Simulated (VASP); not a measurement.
Method: PBEsol GGA, VASP's PBE PAW potentials (set 64) (plane waves; VASP 6.6.1).

A VASP calculation is set up with these files.

**INCAR**
```
GGA  =  PS   ! PBEsol
ISIF  =  3   ! ions, shape and volume
LCHARG  =  .FALSE.
LASPH  =  .TRUE.
NSW  =  60
LMAXMIX  =  4
NELM  =  100   ! most electronic steps
ALGO  =  Normal
EDIFF  =  1E-6   ! SCF stop (eV)
LWAVE  =  .FALSE.
LREAL  =  .FALSE.   ! projection in real space or not
EDIFFG  =  -0.02   ! ionic stop
SIGMA  =  0.1
IBRION  =  2
PREC  =  Accurate
ENCUT  =  400
ISMEAR  =  1
SYSTEM  =  GeMo3
```

**KPOINTS**
```
kpoints
0
G
 6 6 6
```

File POSCAR:
```
GeMo3
1
    4.9172109039     0.0000000000    -0.0000000000
    0.0000000000     4.9172109039    -0.0000000000
   -0.0000000000    -0.0000000000     4.9172109039
Mo Ge
6 2
Direct
  0.2500000000   1.0000000000   0.5000000000
  0.7500000000   0.0000000000   0.5000000000
  1.0000000000   0.5000000000   0.2500000000
  0.0000000000   0.5000000000   0.7500000000
  0.5000000000   0.2500000000   0.0000000000
  0.5000000000   0.7500000000   1.0000000000
  0.0000000000   0.0000000000   0.0000000000
  0.5000000000   0.5000000000   0.5000000000
```

POTCAR, in this order: Mo_sv Ge_d (PBE.64 set). Program: vasp_std.

What VASP printed:

### OSZICAR
```
       N       E                     dE             d eps       ncg     rms          rms(c)
DAV:   1     0.141840798781E+04    0.14184E+04   -0.53469E+04  4025   0.298E+03
DAV:   2     0.103770713170E+03   -0.13146E+04   -0.12685E+04  2779   0.815E+02
DAV:   3    -0.720903943227E+02   -0.17586E+03   -0.16453E+03  2944   0.202E+02
DAV:   4    -0.858773970744E+02   -0.13787E+02   -0.13358E+02  3423   0.547E+01
DAV:   5    -0.863213543674E+02   -0.44396E+00   -0.43996E+00  3341   0.991E+00    0.433E+01
DAV:   6    -0.825300517891E+02    0.37913E+01   -0.11121E+01  3039   0.146E+01    0.122E+01
DAV:   7    -0.821486727370E+02    0.38138E+00   -0.14356E+00  3320   0.530E+00    0.282E+00
DAV:   8    -0.820921959366E+02    0.56477E-01   -0.17308E-01  3674   0.238E+00    0.363E-01
DAV:   9    -0.820901630790E+02    0.20329E-02   -0.19972E-02  3752   0.959E-01    0.247E-01
DAV:  10    -0.820899308109E+02    0.23227E-03   -0.17323E-03  3586   0.333E-01    0.883E-02
DAV:  11    -0.820899490940E+02   -0.18283E-04   -0.90756E-05  3656   0.693E-02    0.356E-02
DAV:  12    -0.820899486764E+02    0.41757E-06   -0.16060E-05  3154   0.203E-02    0.624E-03
DAV:  13    -0.820899487900E+02   -0.11357E-06   -0.14020E-06  2056   0.936E-03
   1 F= -.82089949E+02 E0= -.82089216E+02  d E =-.820899E+02
       N       E                     dE             d eps       ncg     rms          rms(c)
DAV:   1    -0.828121759072E+02   -0.72223E+00   -0.18673E+01  3234   0.303E+01    0.101E+01
DAV:   2    -0.821409409069E+02    0.67124E+00   -0.18038E+00  2900   0.794E+00    0.190E+00
DAV:   3    -0.820762569281E+02    0.64684E-01   -0.26790E-01  3425   0.303E+00    0.161E+00
DAV:   4    -0.820714535282E+02    0.48034E-02   -0.62380E-02  3711   0.139E+00    0.576E-01
DAV:   5    -0.820680323348E+02    0.34212E-02   -0.96932E-03  3219   0.487E-01    0.226E-01
DAV:   6    -0.820673613504E+02    0.67098E-03   -0.61990E-03  3508   0.404E-01    0.750E-02
DAV:   7    -0.820673632683E+02   -0.19178E-05   -0.15158E-04  3559   0.740E-02    0.246E-02
DAV:   8    -0.820673522761E+02    0.10992E-04   -0.31607E-05  3482   0.383E-02    0.610E-03
DAV:   9    -0.820673518435E+02    0.43262E-06   -0.97454E-07  1959   0.516E-03
   2 F= -.82067352E+02 E0= -.82067247E+02  d E =0.225969E-01
       N       E                     dE             d eps       ncg     rms          rms(c)
DAV:   1    -0.824744581785E+02   -0.40711E+00   -0.96255E+00  3244   0.223E+01    0.656E+00
DAV:   2    -0.821301577048E+02    0.34430E+00   -0.95315E-01  2757   0.558E+00    0.138E+00
DAV:   3    -0.820987904340E+02    0.31367E-01   -0.14248E-01  3411   0.224E+00    0.974E-01
DAV:   4    -0.820967633596E+02    0.20271E-02   -0.38459E-02  3692   0.102E+00    0.474E-01
DAV:   5    -0.820944307987E+02    0.23326E-02   -0.88449E-03  3178   0.457E-01    0.104E-01
DAV:   6    -0.820942829142E+02    0.14788E-03   -0.16899E-03  3590   0.205E-01    0.305E-02
DAV:   7    -0.820942790507E+02    0.38635E-05   -0.40935E-05  3287   0.448E-02    0.122E-02
DAV:   8    -0.820942790258E+02    0.24906E-07   -0.26782E-06  2345   0.122E-02
   3 F= -.82094279E+02 E0= -.82093715E+02  d E =-.433024E-02
```

OUTCAR:
```
------------------------ aborting loop because EDIFF is reached ----------------------------------------
  FORCE on cell =-STRESS in cart. coord.  units (eV):
  Direction    XX          YY          ZZ          XY          YZ          ZX
  --------------------------------------------------------------------------------------
  Total       -0.0184398     -0.0184398     -0.0184398      0.0000000     -0.0000000      0.0000000
  in kB       -0.2501579     -0.2501579     -0.2501579      0.0000000     -0.0000000      0.0000000
  external PRESSURE =      -0.2501579 kB  Pullay stress =       0.0000000 kB
  volume of cell :      118.10
      direct lattice vectors                 reciprocal lattice vectors
     4.906265271 -0.000000000  0.000000000     0.203821022  0.000000000  0.000000000
     0.000000000  4.906265271 -0.000000000     0.000000000  0.203821022  0.000000000
    -0.000000000  0.000000000  4.906265271    -0.000000000  0.000000000  0.203821022
  FREE ENERGIE OF THE ION-ELECTRON SYSTEM (eV)
  ---------------------------------------------------
  free  energy   TOTEN  =       -82.0942790258 eV

  energy  without entropy=      -82.0925881423  energy(sigma->0) =      -82.09371540

 reached required accuracy - stopping structural energy minimisation
```
(Selected blocks of OUTCAR.)

File CONTCAR:
```
GeMo3
   1.00000000000000
     4.9062652711131749   -0.0000000000000000    0.0000000000000000
     0.0000000000000000    4.9062652711131749   -0.0000000000000000
    -0.0000000000000000    0.0000000000000000    4.9062652711131749
  Mo              Ge
     6     2
Direct
     0.2500000000000000    0.0000000000000000    0.5000000000000000
     0.7500000000000000    0.0000000000000000    0.5000000000000000
     0.0000000000000000    0.5000000000000000    0.2500000000000000
     0.0000000000000000    0.5000000000000000    0.7500000000000000
     0.5000000000000000    0.2500000000000000    0.0000000000000000
     0.5000000000000000    0.7500000000000000    0.0000000000000000
     0.0000000000000000    0.0000000000000000    0.0000000000000000
     0.5000000000000000    0.5000000000000000    0.5000000000000000
```

### OUTCAR
```
 val. band max:       12.4874783652   @ k =   0.5000   0.3333   0.0000

 cond. band min:      12.5315317990   @ k =   0.5000   0.3333   0.1667


 Fermi energy:        12.4930555558

 k-point     1 :       0.0000    0.0000    0.0000
  band No.  band energies     occupation
      1     -48.7081      2.00000
      2     -48.5960      2.00000
      3     -48.5960      2.00000
      4     -48.2747      2.00000
      5     -48.2747      2.00000
      6     -48.2747      2.00000
      7     -23.9489      2.00000
      8     -23.9489      2.00000
      9     -23.7496      2.00000
     10     -22.9936      2.00000
     11     -22.9936      2.00000
     12     -22.9936      2.00000
     13     -22.5093      2.00000
     14     -22.5093      2.00000
     15     -22.5093      2.00000
     16     -22.4796      2.00000
     17     -22.4796      2.00000
     18     -22.4796      2.00000
     19     -22.3551      2.00000
     20     -22.3551      2.00000
     21     -22.3551      2.00000
     22     -21.5962      2.00000
     23     -21.5962      2.00000
     24     -21.5962      2.00000
     25     -12.1756      2.00000
     26     -12.1756      2.00000
     27     -12.1688      2.00000
     28     -12.1688      2.00000
     29     -12.1585      2.00000
     30     -12.1585      2.00000
     31     -12.1585      2.00000
     32     -12.1577      2.00000
     33     -12.1577      2.00000
     34     -12.1577      2.00000
     35       1.1737      2.00000
     36       2.5888      2.00000
     37       7.0412      2.00000
     38       7.0412      2.00000
     39       7.0412      2.00000
     40       7.4664      2.00000
     41       7.4664      2.00000
     42       7.4664      2.00000
     43       7.8824      2.00000
     44       7.8824      2.00000
     45       8.2730      2.00000
     46       9.3719      2.00000
     47       9.3719      2.00000
     48       9.3719      2.00000
     49       9.4228      2.00000
     50      10.3782      2.00000
     51      10.3782      2.00000
...
```

The structure was generated: GeMo3 was put into the A15 type (Pm-3n), which need not be its known phase. This run relaxes it. Symmetry was kept, so distortions that lower it aren't found. The start is the result of an earlier pass.
